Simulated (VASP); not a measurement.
The cell holds one Sr (fcc) (110) slab, with vacuum along c, ions free to move until forces fall under 0.03 eV/Å, no reconstruction beyond this cell, dipole correction on.

Consider the following.

```xyz
6
Lattice="4.2563 0.0000 0.0000 0.0000 6.0194 0.0000 0.0000 0.0000 27.6195" Properties=species:S:1:pos:R:3 pbc="T T T"
Sr     0.0000     0.0000     8.4911
Sr     2.1282     3.0097    10.6222
Sr     0.0000     0.0000    12.7107
Sr     2.1282     3.0097    14.9087
Sr     0.0000     0.0000    16.9973
Sr     2.1282     3.0097    19.1284
```

Level of theory: PBE GGA, VASP's PBE PAW potentials (set 64) (plane waves; VASP). Settings: 400 eV cut-off, 7×5×1 Γ-centred mesh, first-order Methfessel-Paxton smearing of 0.10 eV, potentials Sr_sv.

Slab and bulk use different k-meshes, so the surface energy is good to a few per cent at best.

Question: Predict its surface energy, work function, band gap (on the k-mesh).

Answer: 
* **surface energy**: 0.40 J/m^2
* **work function**: 2.58 eV
* **band gap (on the k-mesh)**: none (metal, semimetal or under 0.01 eV)

The cell is a thin slab with vacuum, built from Sr (fcc): (110) face.
